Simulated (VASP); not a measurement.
Input:

```yaml
crystal:
  lattice:
    - [10.70767, -2.22283, 0.03887]
    - [10.70767, 2.22283, 0.03887]
    - [10.23235, 0.00000, 3.85948]
  atoms:
    - { symbol: Bi, position: [0.39752, 0.39752, 0.39752] }
    - { symbol: Bi, position: [0.60248, 0.60248, 0.60248] }
    - { symbol: Te, position: [0.00000, 0.00000, 0.00000] }
    - { symbol: Te, position: [0.21496, 0.21496, 0.21496] }
    - { symbol: Te, position: [0.78504, 0.78504, 0.78504] }
```

All values below come from PBE GGA, VASP's PBE PAW potentials (set 64) (plane waves; VASP). Run with 520 eV cut-off, 7×7×7 Γ-centred mesh, tetrahedra with Blöchl corrections, potentials Bi_d Te.

Spin–orbit coupling is left out, though it is strong in Bi and Te and can change the p occupations that set the field gradients. The cores are frozen, which also limits the accuracy of field gradients. Without a dispersion term in the relaxation, distances and binding between the weakly bound layers, chains or molecules are unreliable, and so is what depends on them.

**Question.** Give the principal components of the electric field gradient (V/Å²) and the asymmetry η at each nucleus.

**Answer.** 
| atom | Vxx | Vyy | Vzz | η |
|---|---|---|---|---|
| Bi1 | -8.8 | -8.8 | 17.5 | 0.00 |
| Bi2 | -8.8 | -8.8 | 17.5 | 0.00 |
| Te3 | -44.8 | -44.8 | 89.7 | 0.00 |
| Te4 | 13.4 | 13.4 | -26.7 | 0.00 |
| Te5 | 13.4 | 13.4 | -26.7 | 0.00 |

The compound is Bi2Te3 in the tetradymite structure. It was relaxed first, which changed the volume by +8 %.
